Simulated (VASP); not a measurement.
# NiTe2 (Melonite) with PBEsol + U: from relaxation to properties, part 3 of 11

What structure and properties does PBEsol + U give NiTe2 (Melonite), and how near are they to the measured ones? The start is a cell from a database of measured crystal structures.

VASP 6.6.1, plane waves and PAW; the level of theory is named at each step.

Still holding for the runs below: A U on the itinerant d states of such a compound is hard to justify; it moves the bands at the Fermi level.

So far. Step 2 (Magnetic order: ferromagnetic): The moments fall under 0.1 μB, and the mesh shows no gap. Step 3 (Magnetic order: antiferromagnetic, q = (0, 0, 1/2)): The energy lies +0.0 meV an atom from the first pattern, a difference of sampling, since both runs hold the same state. The moments fall under 0.1 μB, and the mesh shows no gap.

The database entry behind the starting cell differs from later determinations by our own check (c about 0.7 % long), so it need not match the best structure at ambient conditions.

### 4. Magnetic order: antiferromagnetic, q = (1/2, 1/2, 1/2)

Level of this step: PBEsol, DFT+U (Ni d 5 eV), spin-polarised from an antiferromagnetic start; plane waves and PAW (Ni, Te) (VASP).

Next, a pattern with opposite moments, which needs a doubled cell; q is given in the reciprocal vectors of the primitive cell.

Contents of INCAR:

```
SYSTEM = NiTe2
PREC = Accurate
ENCUT = 400
EDIFF = 1E-06
NELM = 100
ISMEAR = 0
SIGMA = 0.05
LREAL = .FALSE.
ALGO = Normal
GGA = PS
NBANDS = 31
ISPIN = 2
MAGMOM = 1 -1 0 0 0 0
LDAU = .TRUE.
LDAUTYPE = 2
LDAUL = 2 -1
LDAUU = 5 0
LDAUJ = 0 0
LDAUPRINT = 1
LASPH = .TRUE.
LMAXMIX = 4
LORBIT = 11
LWAVE = .FALSE.
LCHARG = .FALSE.
KPAR = 8
ISIF = 2
```

Contents of POSCAR:

```
NiTe2
1.0
    7.7220000000      0.0000000000      0.0000000000
    1.9305000000      3.3437240840      0.0000000000
    3.8610000000      0.0000000000      5.2970000000
Ni Te
2 4
Direct
    0.0000000000      0.0000000000      0.0000000000
    0.5000000000      0.0000000000      0.0000000000
    0.7083333333      0.6666666667      0.2500000000
    0.2083333333      0.6666666667      0.2500000000
    0.7916666667      0.3333333333      0.7500000000
    0.2916666667      0.3333333333      0.7500000000
```

Contents of KPOINTS:

```
Automatic mesh
0
Gamma
7 7 7
0 0 0
```

The projector-augmented-wave data sets are Ni and Te (PBE family, release 64).

Run with:

```sh
$ mpirun -np 8 vasp_std
```

Log:

```text
[... set-up lines as in an earlier step ...]
 entering main loop
       N       E                     dE             d eps       ncg     rms          rms(c)
DAV:   1     0.252640783767E+03    0.25264E+03   -0.15113E+04 12400   0.108E+03
DAV:   2    -0.773734454472E+00   -0.25341E+03   -0.24302E+03 13254   0.261E+02
DAV:   3    -0.215887177321E+02   -0.20815E+02   -0.20274E+02 14777   0.900E+01
DAV:   4    -0.221731367881E+02   -0.58442E+00   -0.58265E+00 14974   0.150E+01
DAV:   5    -0.221904357855E+02   -0.17299E-01   -0.17298E-01 16266   0.269E+00    0.165E+01
DAV:   6    -0.230478245738E+02   -0.85739E+00   -0.10636E+01 13548   0.537E+01    0.131E+01
DAV:   7    -0.220187977117E+02    0.10290E+01   -0.58481E+00 14577   0.505E+01    0.702E+00
DAV:   8    -0.219591475685E+02    0.59650E-01   -0.11064E+00 16972   0.125E+01    0.231E+00
DAV:   9    -0.219763549440E+02   -0.17207E-01   -0.10848E-01 16281   0.357E+00    0.159E+00
DAV:  10    -0.219781741534E+02   -0.18192E-02   -0.15200E-02 18696   0.121E+00    0.787E-01
DAV:  11    -0.219788028647E+02   -0.62871E-03   -0.72198E-03 17646   0.834E-01    0.179E-01
DAV:  12    -0.219789111510E+02   -0.10829E-03   -0.19607E-03 17359   0.393E-01    0.105E-01
DAV:  13    -0.219789730104E+02   -0.61859E-04   -0.23106E-04 16833   0.136E-01    0.683E-02
DAV:  14    -0.219790459286E+02   -0.72918E-04   -0.28092E-04 21074   0.228E-01    0.314E-02
DAV:  15    -0.219790869506E+02   -0.41022E-04   -0.23781E-04 19617   0.184E-01    0.246E-02
DAV:  16    -0.219791123325E+02   -0.25382E-04   -0.11645E-04 20386   0.142E-01    0.244E-02
DAV:  17    -0.219791564570E+02   -0.44125E-04   -0.70802E-04 21746   0.379E-01    0.274E-02
DAV:  18    -0.219791828711E+02   -0.26414E-04   -0.20422E-04 19336   0.139E-01    0.235E-02
DAV:  19    -0.219791989642E+02   -0.16093E-04   -0.10276E-04 19060   0.141E-01    0.161E-02
DAV:  20    -0.219792212912E+02   -0.22327E-04   -0.43073E-04 21490   0.284E-01    0.123E-02
DAV:  21    -0.219792435975E+02   -0.22306E-04   -0.12077E-03 22121   0.468E-01    0.109E-02
DAV:  22    -0.219792670286E+02   -0.23431E-04   -0.23014E-04 19002   0.145E-01    0.969E-03
DAV:  23    -0.219792709958E+02   -0.39672E-05   -0.14816E-05 17091   0.447E-02    0.807E-03
DAV:  24    -0.219792730866E+02   -0.20908E-05   -0.69952E-04 21390   0.379E-01    0.148E-02
DAV:  25    -0.219792844095E+02   -0.11323E-04   -0.73074E-05 13212   0.517E-02    0.101E-02
DAV:  26    -0.219792719143E+02    0.12495E-04   -0.12312E-03 21445   0.504E-01    0.115E-02
DAV:  27    -0.219792903127E+02   -0.18398E-04   -0.11817E-04 18881   0.138E-01    0.305E-03
DAV:  28    -0.219792885675E+02    0.17452E-05   -0.60790E-05 13466   0.112E-01    0.473E-03
DAV:  29    -0.219792876364E+02    0.93105E-06   -0.31309E-04 16425   0.266E-01    0.588E-03
DAV:  30    -0.219792906307E+02   -0.29943E-05   -0.16869E-05 16518   0.538E-02    0.233E-03
DAV:  31    -0.219792901586E+02    0.47208E-06   -0.23913E-05 11886   0.739E-02    0.214E-03
DAV:  32    -0.219792906327E+02   -0.47406E-06   -0.45947E-06  6942   0.342E-02
   1 F= -.21979291E+02 E0= -.21976765E+02  d E =-.505028E-02  mag=    -0.0000
```

The job ended after 7.1 min (8 MPI ranks of AMD EPYC 7R43, shared host; peak memory 4.6 GiB; 45 min of CPU time).

Parts of OUTCAR (step 4):

```text
  LATTYP: Found a body centered orthorhombic cell.
 ALAT       =     3.8610000000
 B/A-ratio  =     1.7320508076
 C/A-ratio  =     2.7438487439

 Subroutine GETGRP returns: Found  4 space group operations
 (whereof  4 operations were pure point group operations)

The static configuration has the point symmetry C_2h.

 Found    100 irreducible k-points:

   k-points           NKPTS =    100   k-points in BZ     NKDIM =    100   number of bands    NBANDS=     31

   dimension x,y,z NGX =    50 NGY =   28 NGZ =   48
   dimension x,y,z NGXF=   100 NGYF=   56 NGZF=   96

   ENCUT  =  400.0 eV  29.40 Ry    5.42 a.u.  12.59  6.30 10.69*2*pi/ulx,y,z

   NELECT =      44.0000    total number of electrons

atom =   1  type =  1  l = 2

 onsite density matrix

spin component  1

  0.8749 -0.0008 -0.0000  0.0800  0.0007
 -0.0008  0.8247  0.0001  0.0015  0.0791
 -0.0000  0.0001  0.9291 -0.0001  0.0000
  0.0800  0.0015 -0.0001  0.8230 -0.0008
  0.0007  0.0791  0.0000 -0.0008  0.8757

spin component  2

  0.8751 -0.0008 -0.0000  0.0797  0.0007
 -0.0008  0.8252  0.0001  0.0015  0.0787
 -0.0000  0.0001  0.9291 -0.0001  0.0000
  0.0797  0.0015 -0.0001  0.8235 -0.0008
  0.0007  0.0787  0.0000 -0.0008  0.8760

 occupancies and eigenvectors

  o =  0.7637  v =  0.5090  0.4045 -0.0005 -0.7007 -0.2939  0.0000  0.0000  0.0000  0.0000  0.0000      0.0000  0.0000  0.0000  0.0000  0.0000  0.0000  0.0000  0.0000  0.0000  0.0000
  o =  0.7643  v =  0.0000  0.0000  0.0000  0.0000  0.0000  0.5090  0.4045 -0.0004 -0.7006 -0.2939      0.0000  0.0000  0.0000  0.0000  0.0000  0.0000  0.0000  0.0000  0.0000  0.0000
  o =  0.7683  v = -0.2944  0.6999 -0.0000  0.4041 -0.5100  0.0000  0.0000  0.0000  0.0000  0.0000      0.0000  0.0000  0.0000  0.0000  0.0000  0.0000  0.0000  0.0000  0.0000  0.0000
  o =  0.7691  v =  0.0000  0.0000  0.0000  0.0000  0.0000 -0.2946  0.6998 -0.0000  0.4040 -0.5102      0.0000  0.0000  0.0000  0.0000  0.0000  0.0000  0.0000  0.0000  0.0000  0.0000
  o =  0.9291  v =  0.0193 -0.0078  0.9996  0.0135 -0.0111  0.0000  0.0000  0.0000  0.0000  0.0000      0.0000  0.0000  0.0000  0.0000  0.0000  0.0000  0.0000  0.0000  0.0000  0.0000
  o =  0.9291  v =  0.0000  0.0000  0.0000  0.0000  0.0000  0.0186 -0.0075  0.9997  0.0130 -0.0107      0.0000  0.0000  0.0000  0.0000  0.0000  0.0000  0.0000  0.0000  0.0000  0.0000
  o =  0.9329  v = -0.7004  0.2938  0.0272 -0.5088  0.4044  0.0000  0.0000  0.0000  0.0000  0.0000      0.0000  0.0000  0.0000  0.0000  0.0000  0.0000  0.0000  0.0000  0.0000  0.0000
  o =  0.9329  v =  0.0000  0.0000  0.0000  0.0000  0.0000 -0.7004  0.2938  0.0262 -0.5089  0.4044      0.0000  0.0000  0.0000  0.0000  0.0000  0.0000  0.0000  0.0000  0.0000  0.0000
  o =  0.9334  v = -0.4041 -0.5100  0.0000 -0.2944 -0.6999  0.0000  0.0000  0.0000  0.0000  0.0000      0.0000  0.0000  0.0000  0.0000  0.0000  0.0000  0.0000  0.0000  0.0000  0.0000
  o =  0.9334  v =  0.0000  0.0000  0.0000  0.0000  0.0000 -0.4040 -0.5102  0.0000 -0.2946 -0.6998      0.0000  0.0000  0.0000  0.0000  0.0000  0.0000  0.0000  0.0000  0.0000  0.0000

atom =   2  type =  1  l = 2

 onsite density matrix

spin component  1

spin component  2

 occupancies and eigenvectors

  o =  0.7637  v =  0.0000  0.0000  0.0000  0.0000  0.0000  0.5090  0.4045 -0.0005 -0.7007 -0.2939      0.0000  0.0000  0.0000  0.0000  0.0000  0.0000  0.0000  0.0000  0.0000  0.0000
  o =  0.7643  v =  0.5090  0.4045 -0.0004 -0.7006 -0.2939  0.0000  0.0000  0.0000  0.0000  0.0000      0.0000  0.0000  0.0000  0.0000  0.0000  0.0000  0.0000  0.0000  0.0000  0.0000
  o =  0.7683  v =  0.0000  0.0000  0.0000  0.0000  0.0000 -0.2944  0.6999 -0.0000  0.4041 -0.5100      0.0000  0.0000  0.0000  0.0000  0.0000  0.0000  0.0000  0.0000  0.0000  0.0000
  o =  0.7691  v = -0.2946  0.6998 -0.0000  0.4040 -0.5102  0.0000  0.0000  0.0000  0.0000  0.0000      0.0000  0.0000  0.0000  0.0000  0.0000  0.0000  0.0000  0.0000  0.0000  0.0000
  o =  0.9291  v =  0.0000  0.0000  0.0000  0.0000  0.0000  0.0193 -0.0078  0.9996  0.0135 -0.0111      0.0000  0.0000  0.0000  0.0000  0.0000  0.0000  0.0000  0.0000  0.0000  0.0000
  o =  0.9291  v =  0.0186 -0.0075  0.9997  0.0130 -0.0107  0.0000  0.0000  0.0000  0.0000  0.0000      0.0000  0.0000  0.0000  0.0000  0.0000  0.0000  0.0000  0.0000  0.0000  0.0000
  o =  0.9329  v =  0.0000  0.0000  0.0000  0.0000  0.0000 -0.7004  0.2938  0.0272 -0.5088  0.4044      0.0000  0.0000  0.0000  0.0000  0.0000  0.0000  0.0000  0.0000  0.0000  0.0000
  o =  0.9329  v = -0.7004  0.2938  0.0262 -0.5089  0.4044  0.0000  0.0000  0.0000  0.0000  0.0000      0.0000  0.0000  0.0000  0.0000  0.0000  0.0000  0.0000  0.0000  0.0000  0.0000
  o =  0.9334  v =  0.0000  0.0000  0.0000  0.0000  0.0000 -0.4041 -0.5100  0.0000 -0.2944 -0.6999      0.0000  0.0000  0.0000  0.0000  0.0000  0.0000  0.0000  0.0000  0.0000  0.0000
  o =  0.9334  v = -0.4040 -0.5102  0.0000 -0.2946 -0.6998  0.0000  0.0000  0.0000  0.0000  0.0000      0.0000  0.0000  0.0000  0.0000  0.0000  0.0000  0.0000  0.0000  0.0000  0.0000

 E-fermi :   7.7882

 spin component 1
 k-point     1 :       0.0000    0.0000    0.0000
  band No.  band energies     occupation
    ...
     15       5.0484      1.00000
     16       5.2555      1.00000
     17       5.3650      1.00000
     18       5.9428      1.00000
     19       7.4873      1.00000
     20       8.1651      0.00000
     21       8.2387      0.00000
     22       8.2388      0.00000
     23       8.6785      0.00000
     24       8.6801      0.00000
    ...

 k-point     2 :       0.1429   -0.0000    0.0000
  band No.  band energies     occupation
    ...
     17       5.3589      1.00000
     18       5.9849      1.00000
     19       7.1597      1.00000
     20       7.7057      0.99017
     21       7.7077      0.98861
     22       8.3122      0.00000
     23       8.4598      0.00000
     24       9.0490      0.00000
     25       9.1799      0.00000
     26      10.0033      0.00000
    ...

 k-point     3 :       0.1429   -0.0000    0.1429
  band No.  band energies     occupation
    ...
     16       5.3165      1.00000
     17       5.3574      1.00000
     18       6.0803      1.00000
     19       7.4368      1.00000
     20       7.5786      1.00000
     21       7.9786      0.00000
     22       8.2282      0.00000
     23       8.6534      0.00000
     24       8.8289      0.00000
     25       8.8356      0.00000
    ...

 k-point     4 :       0.2857   -0.0000    0.0000
  band No.  band energies     occupation
    ...
     18       6.0972      1.00000
     19       6.4725      1.00000
     20       6.7875      1.00000
     21       7.0919      1.00000
     22       7.6481      0.99996
     23       8.6998      0.00000
     24       9.3244      0.00000
     25       9.6089      0.00000
     26       9.7983      0.00000
     27      12.1818      0.00000
    ...

  Total       -4.3982756     -4.4130406     -4.3648809     -0.0127868      0.0599697     -0.1038708
  in kB      -51.5231989    -51.6961616    -51.1320001     -0.1497901      0.7025091     -1.2167845
  external PRESSURE =     -51.4504535 kB  Pullay stress =       0.0000000 kB

  energy-cutoff  :      400.00
  volume of cell :      136.77
      direct lattice vectors                 reciprocal lattice vectors
     7.722000000  0.000000000  0.000000000     0.129500130 -0.074766935 -0.094393053
     1.930500000  3.343724084  0.000000000     0.000000000  0.299067739  0.000000000
     3.861000000  0.000000000  5.297000000     0.000000000  0.000000000  0.188786105

 POSITION                                       TOTAL-FORCE (eV/Angst)
 -----------------------------------------------------------------------------------
      0.00000      0.00000      0.00000        -0.000000     -0.000000     -0.000000
      3.86100      0.00000      0.00000        -0.000000     -0.000000     -0.000000
      7.72200      2.22915      1.32425        -0.022440      0.012955     -0.406047
      3.86100      2.22915      1.32425        -0.022440      0.012955     -0.406047
      9.65250      1.11457      3.97275         0.022440     -0.012955      0.406047
      5.79150      1.11457      3.97275         0.022440     -0.012955      0.406047
 -----------------------------------------------------------------------------------
    total drift:                               -0.000000     -0.000000     -0.000000

  FREE ENERGIE OF THE ION-ELECTRON SYSTEM (eV)
  ---------------------------------------------------
  free  energy   TOTEN  =       -21.9792906327 eV

  energy  without entropy=      -21.9742403506  energy(sigma->0) =      -21.97676549

 total charge
# of ion       s       p       d       tot
------------------------------------------
    1        0.412   0.462   8.624   9.498
    2        0.412   0.462   8.624   9.498
    3        1.405   1.840   0.056   3.301
    4        1.405   1.840   0.056   3.301
    5        1.405   1.840   0.056   3.301
    6        1.405   1.840   0.056   3.301
--------------------------------------------------
tot          6.445   8.282  17.474  32.201

 magnetization (x)
# of ion       s       p       d       tot
------------------------------------------
    1       -0.000   0.000  -0.001  -0.001
    2        0.000  -0.000   0.001   0.001
    3       -0.000   0.000  -0.000   0.000
    4        0.000  -0.000   0.000  -0.000
    5        0.000  -0.000   0.000  -0.000
    6       -0.000   0.000  -0.000   0.000
--------------------------------------------------
tot          0.000   0.000   0.000   0.000

[... 6 further parts left out ...]
```

At this level the cell is under a tension of 5.1 GPa, so at these settings it is away from equilibrium.

Numbers from this step:

- SCF cycles: 32
- irreducible k-points: 100
- symmetry operations: 4
- free energy (TOTEN): -21.98 eV
- energy at zero smearing: -21.98 eV
- Fermi energy: 7.788 eV
- pressure: -5.145 GPa

Force by atom:

```
atom  x (eV/Å)  y (eV/Å)  z (eV/Å)   size
 Ni1     0.000     0.000     0.000  0.000
 Ni2     0.000     0.000     0.000  0.000
 Te3    -0.022     0.013    -0.406  0.407
 Te4    -0.022     0.013    -0.406  0.407
 Te5     0.022    -0.013     0.406  0.407
 Te6     0.022    -0.013     0.406  0.407
```

The energy lies +9.0 meV an atom from the first pattern, a difference of sampling, since both runs hold the same state. The moments fall under 0.1 μB, and the mesh shows no gap.

(Continued in part 4 of 11.)

[Lines on the potential files, build, host, timing and source positions are cut from VASP's logs without a mark.]

[Logs are printed without paths, hosts, clocks, repeated set-up lines and the standing remarks that a program may print on its own settings, such as how far it seeks lower states.]

[Hosts, paths, dates, database ids (printed as entryN), source tags and the programs' standing remarks are cut or masked in the printed files.]

[A measured line is paired with the nearest computed mode of its activity, which favours agreement.]

[In band tables of VASP the shares of atoms and orbitals are scaled to a sum of 1 inside the atoms' spheres.]
